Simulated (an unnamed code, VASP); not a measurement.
One calculation of MoSeS, two programs

```xyz
3
Lattice="3.2177 0.0000 0.0000 -1.6088 2.7866 0.0000 0.0000 0.0000 24.7600" Properties=species:S:1:pos:R:3 pbc="T T T"
S     0.0000    1.8577   13.9071
Mo    1.6088    0.9289   15.4245
Se    0.0000    1.8577   17.1127
```

Alike in both runs: task single point; functional HSE06; k mesh 6 × 6 × 1; occupations gaussian, width 0.04 eV; no spin polarisation.

|  | VASP | unnamed code |
| --- | --- | --- |
| version | VASP 6.6.1 | unnamed code |
| potentials or method | VASP PAW PBE potentials, release 64 (S, Mo_sv, Se) | scalar-relativistic, plane waves, PAW |
| plane-wave cutoff (eV) | 520 | 420 |
| valence electrons in the cell | 26 | 36 |

```tsv
	VASP	unnamed code	unnamed code less VASP
gap on the k mesh at the Fermi level (eV)	2.11	2.11	0.000
least direct gap on the mesh (eV)	2.11	2.11	0.000
```

The functional is the same, so the differences come from potentials, cutoffs and numerics. The two sets of potentials don't hold the same shells in valence. The unnamed code warned: «xc_potential_rough_in_thin_density».

Cost of the runs:

|  | VASP | unnamed code |
| --- | --- | --- |
| wall time | not given | 37 s |
| run on | 1 core | 2 threads |
| processor | Intel Xeon Platinum 8559C (Emerald Rapids) | Intel Xeon Platinum 8375C (Ice Lake) |
| launch command | `mpirun -np 1 vasp_std > vasp.out` | `dft run input.yaml --threads 2 --pin off --max-ram 5120MiB --backend cpu --events-out ev --progress --plain --runs-dir out` |

Each run was timed once on a host shared with other jobs, which can slow it. A run may also have computed things that aren't shown. The unnamed code was a development build.
